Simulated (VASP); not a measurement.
```xyz
1
Lattice="0.0000 2.3078 2.3078 2.3078 0.0000 2.3078 2.3078 2.3078 0.0000" Properties=species:S:1:pos:R:3 pbc="T T T"
Sr     0.0000     0.0000     0.0000
```

All values below come from PBE GGA, VASP's PBE PAW potentials (set 64) (plane waves; VASP 6.6.1). Settings: 500 eV cut-off, 14×14×14 Γ-centred mesh, first-order Methfessel-Paxton smearing of 0.10 eV, potentials Sr_sv.

The ions, cell shape and volume at an external pressure of 30.0 GPa are relaxed. Which structure does the run end with?

```xyz
1
Lattice="0.0000 2.3031 2.3031 2.3031 0.0000 2.3031 2.3031 2.3031 0.0000" Properties=species:S:1:pos:R:3 pbc="T T T"
Sr     0.0000     0.0000     0.0000
```
Space group Fm-3m (225), at a tolerance of 0.03 Å.

How do energy and volume change from the first to the last step?

The energy (σ→0) changes by +27.6 meV/atom and the volume by -0.6 %, in 3 ionic steps.

```
step  E(σ→0) (eV)  max force (eV/Å)  pressure (GPa)  volume (Å³)
----  -----------  ----------------  --------------  -----------
1          0.0635             0.000           29.58        24.58
2          0.1060             0.000           30.24        24.35
3          0.0910             0.000           30.00        24.43
```

The crystal is elemental Sr in the fcc structure, its form at ambient pressure but no longer the stable one at 30 GPa. This run relaxes it under an external pressure of 30 GPa, from a cell already compressed to nearly that pressure, so the volume change isn't the full compression from ambient pressure. Symmetry was kept, so distortions that lower it aren't found.
